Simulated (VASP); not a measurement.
Given:

```xyz
2
Lattice="0.0000 3.0312 2.9402 2.9402 0.0000 2.9402 2.9402 3.0312 0.0000" Properties=species:S:1:pos:R:3 pbc="T T T"
Sr     0.0000     0.0000     0.0000
S      2.9402     3.0312     2.9402
```

All values below come from PBE GGA, VASP's PBE PAW potentials (set 64) (plane waves; VASP 6.6.1). Settings: 480 eV cut-off, 8×8×8 Γ-centred mesh, Gaussian smearing of 0.050 eV, potentials Sr_sv S.

Task: Give the stress tensor in GPa (positive for a compressed cell).

Result: 
```
4.67  0.00  0.00
0.00  1.17  0.00
0.00  0.00  4.67
```
The pressure is its mean diagonal, 3.51 GPa.

The compound is SrS in the rock salt structure. This cell was strained or had an atom moved on purpose.
